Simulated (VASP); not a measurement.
OSZICAR of a VASP run on CdS (wurtzite):

### OSZICAR
```
       N       E                     dE             d eps       ncg     rms          rms(c)
DAV:   1     0.189081089202E+03    0.18908E+03   -0.17347E+04   616   0.144E+03
DAV:   2    -0.560108168617E+02   -0.24509E+03   -0.24024E+03   688   0.357E+02
DAV:   3    -0.695783599333E+02   -0.13568E+02   -0.13524E+02   742   0.851E+01
DAV:   4    -0.697208011533E+02   -0.14244E+00   -0.14236E+00   718   0.879E+00
DAV:   5    -0.697232721793E+02   -0.24710E-02   -0.24709E-02   772   0.110E+00    0.114E+01
DAV:   6    -0.626287750603E+02    0.70945E+01   -0.73554E+00   688   0.381E+01    0.123E+01
DAV:   7    -0.602185234550E+02    0.24103E+01   -0.91837E-01   628   0.985E+00    0.883E+00
DAV:   8    -0.614947629205E+02   -0.12762E+01   -0.73120E-01   616   0.891E+00    0.121E+00
DAV:   9    -0.584026150708E+02    0.30921E+01   -0.13686E+00   640   0.843E+00    0.104E+00
DAV:  10    -0.589152554038E+02   -0.51264E+00   -0.18827E-01   646   0.327E+00    0.684E-01
DAV:  11    -0.589207515298E+02   -0.54961E-02   -0.25564E-03   754   0.343E-01    0.615E-01
DAV:  12    -0.590562849384E+02   -0.13553E+00   -0.17859E-02   664   0.842E-01    0.461E-01
DAV:  13    -0.593513594015E+02   -0.29507E+00   -0.29546E-01   640   0.382E+00    0.288E-01
DAV:  14    -0.593548880527E+02   -0.35287E-02   -0.17807E-02   676   0.898E-01    0.152E-01
DAV:  15    -0.593626113007E+02   -0.77232E-02   -0.24236E-03   700   0.347E-01    0.771E-02
DAV:  16    -0.593637590892E+02   -0.11478E-02   -0.11573E-02   640   0.766E-01    0.290E-01
DAV:  17    -0.593682753072E+02   -0.45162E-02   -0.10169E-02   628   0.660E-01    0.904E-02
DAV:  18    -0.593686892251E+02   -0.41392E-03   -0.83000E-04   658   0.208E-01    0.593E-02
DAV:  19    -0.593687281964E+02   -0.38971E-04   -0.18909E-05   760   0.399E-02    0.592E-02
DAV:  20    -0.593687217830E+02    0.64134E-05   -0.41238E-05   652   0.566E-02    0.337E-02
DAV:  21    -0.593687588456E+02   -0.37063E-04   -0.18984E-05   622   0.324E-02    0.134E-02
DAV:  22    -0.593687633526E+02   -0.45070E-05   -0.37998E-06   652   0.155E-02    0.992E-03
DAV:  23    -0.593687639381E+02   -0.58550E-06   -0.19211E-06   520   0.980E-03
   1 F= -.59368764E+02 E0= -.59368764E+02  d E =-.593688E+02
       N       E                     dE             d eps       ncg     rms          rms(c)
DAV:   1    -0.597046590112E+02   -0.33590E+00   -0.78906E+00   646   0.322E+01    0.489E+00
DAV:   2    -0.594002019553E+02    0.30446E+00   -0.79114E-01   658   0.118E+01    0.174E+00
DAV:   3    -0.593822277232E+02    0.17974E-01   -0.76329E-02   652   0.288E+00    0.156E+00
DAV:   4    -0.593517742908E+02    0.30453E-01   -0.37757E-02   616   0.164E+00    0.410E-01
DAV:   5    -0.593578440582E+02   -0.60698E-02   -0.36568E-02   616   0.179E+00    0.140E-01
DAV:   6    -0.593726317738E+02   -0.14788E-01   -0.19013E-02   616   0.132E+00    0.850E-02
DAV:   7    -0.593764179001E+02   -0.37861E-02   -0.90295E-04   616   0.313E-01    0.445E-02
DAV:   8    -0.593763676894E+02    0.50211E-04   -0.40877E-05   700   0.609E-02    0.269E-02
DAV:   9    -0.593770146469E+02   -0.64696E-03   -0.36729E-04   616   0.192E-01    0.100E-02
DAV:  10    -0.593770230052E+02   -0.83583E-05   -0.18559E-05   652   0.469E-02    0.862E-03
DAV:  11    -0.593770230360E+02   -0.30720E-07   -0.30035E-07   530   0.424E-03
   2 F= -.59377023E+02 E0= -.59377023E+02  d E =-.825910E-02
       N       E                     dE             d eps       ncg     rms          rms(c)
DAV:   1    -0.594109282609E+02   -0.33905E-01   -0.74640E-01   652   0.969E+00    0.140E+00
DAV:   2    -0.593805488395E+02    0.30379E-01   -0.81882E-02   652   0.380E+00    0.486E-01
DAV:   3    -0.593791400288E+02    0.14088E-02   -0.81616E-03   652   0.907E-01    0.426E-01
DAV:   4    -0.593762921980E+02    0.28478E-02   -0.33480E-03   616   0.491E-01    0.114E-01
DAV:   5    -0.593773058999E+02   -0.10137E-02   -0.34594E-03   616   0.559E-01    0.455E-02
DAV:   6    -0.593785775042E+02   -0.12716E-02   -0.16889E-03   616   0.399E-01    0.348E-02
DAV:   7    -0.593789442953E+02   -0.36679E-03   -0.84771E-05   628   0.944E-02    0.137E-02
DAV:   8    -0.593789317689E+02    0.12526E-04   -0.21785E-06   542   0.157E-02    0.952E-03
DAV:   9    -0.593789932198E+02   -0.61451E-04   -0.31814E-05   628   0.582E-02    0.234E-03
DAV:  10    -0.593789945764E+02   -0.13566E-05   -0.74752E-07   482   0.956E-03    0.253E-03
DAV:  11    -0.593789944185E+02    0.15788E-06   -0.10998E-07   356   0.287E-03
   3 F= -.59378994E+02 E0= -.59378994E+02  d E =-.102305E-01
```

Question: Which electronic solver shows in the log?

Answer: It is blocked Davidson (ALGO = Normal, or the opening steps of other solvers). The INCAR had ALGO = Normal.

Question: Can the final energy be trusted as converged?

Answer: Self-consistency was reached. It stopped with EDIFF = 1E-6, NELM = 100, NSW = 60 and EDIFFG = -0.02 after 3 ionic steps (r2SCAN meta-GGA, plane waves, VASP's PBE PAW potentials (set 64)). Energy and stress use the plane-wave basis of the starting cell.

The compound is CdS in the wurtzite structure. This run relaxes it. Symmetry was kept, so distortions that lower it aren't found. The start is a generated cell with a = 4.14 Å and c = 6.72 Å, not yet relaxed.
